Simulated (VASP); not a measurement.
VASP runs on Rb3Sb (space group P6_3/mmc) share one base input (PBEsol GGA, plane waves, VASP's PBE PAW potentials (set 64)) and change the settings named in each case.

### KPOINTS
```
Automatic mesh
0
gamma
 3 3 2
0 0 0
```

INCAR:
```
ALGO=Normal
EDIFF=1E-6
ENCUT=300
GGA=PS
ISIF=2
ISMEAR=-1
LASPH=.TRUE.
LCHARG=.FALSE.
LMAXMIX=4
LREAL=.FALSE.
LWAVE=.FALSE.
NELM=100
PREC=Accurate
SIGMA=0.136
SYSTEM=Rb3Sb
```

File POSCAR:
```
Rb3Sb
11.266630
  0.5658488829   0.0000000000   0.0000000000
 -0.2829244415   0.4900395238   0.0000000000
  0.0000000000   0.0000000000   1.0000000000
Rb Sb
6 2
Cart
  0.0000000000   0.0000000000   0.2500000000
  0.0000000000   0.0000000000   0.7500000000
 -0.0000002829   0.3266931792   0.5823400000
  0.2829247244   0.1633463446   0.4176600000
  0.2829247244   0.1633463446   0.0823400000
 -0.0000002829   0.3266931792   0.9176600000
 -0.0000002829   0.3266931792   0.2500000000
  0.2829247244   0.1633463446   0.7500000000
```

POTCAR, in this order: Rb_sv Sb (PBE.64 set). Program: vasp_std.

| change | E(σ→0) (eV/atom) | pressure (GPa) | −TS (eV) |
|---|---|---|---|
| base run | -2.2678 | -0.43 | -0.0774 |
| GGA removed, POTCAR Rb_sv Sb (LDA.64 set) | -2.3968 | -1.17 | -0.0788 |
| GGA_COMPAT = .FALSE., LNONCOLLINEAR = .TRUE., LSORBIT = .TRUE., MAGMOM = 0.0 0.0 0.0 0.0 0.0 0.0 0.0 0.0 0.0 0.0 0.0 0.0 0.0 0.0 0.0 0.0 0.0 0.0 0.0 0.0 0.0 0.0 0.0 0.0, program vasp_ncl | -2.3055 | ___ | ___ |
| KPOINTS 4×4×2 Γ-centred mesh | -2.2691 | -0.43 | -0.0561 |

Problem. Complete the blanks.

Solution. 
- GGA_COMPAT = .FALSE., LNONCOLLINEAR = .TRUE., LSORBIT = .TRUE., MAGMOM = 0.0 0.0 0.0 0.0 0.0 0.0 0.0 0.0 0.0 0.0 0.0 0.0 0.0 0.0 0.0 0.0 0.0 0.0 0.0 0.0 0.0 0.0 0.0 0.0, program vasp_ncl, pressure (GPa): -0.42
- GGA_COMPAT = .FALSE., LNONCOLLINEAR = .TRUE., LSORBIT = .TRUE., MAGMOM = 0.0 0.0 0.0 0.0 0.0 0.0 0.0 0.0 0.0 0.0 0.0 0.0 0.0 0.0 0.0 0.0 0.0 0.0 0.0 0.0 0.0 0.0 0.0 0.0, program vasp_ncl, −TS (eV): -0.0766

Energies of different potentials or functionals have different zeros.  Unless said otherwise, spin-orbit coupling is left out, though it shifts the bands of the heavy elements here. At 300 eV the pressure can carry a Pulay error. −TS is the electronic smearing term of the whole cell and isn't converged on the 3×3×2 mesh: going to 4×4×2 moves it far more than spin-orbit coupling does.

Left out are runs that ran out of time, are held back, or changed the cell or the kind of run, fixed moments of cells without a moment, rows past the twelfth, gaps on odd meshes, pressures of charged cells and columns that move by less than the noise.

The structure comes from a computed database's Rb3Sb entry (P6_3/mmc); how it stands against other phases isn't given here. The cell was not relaxed at this level.
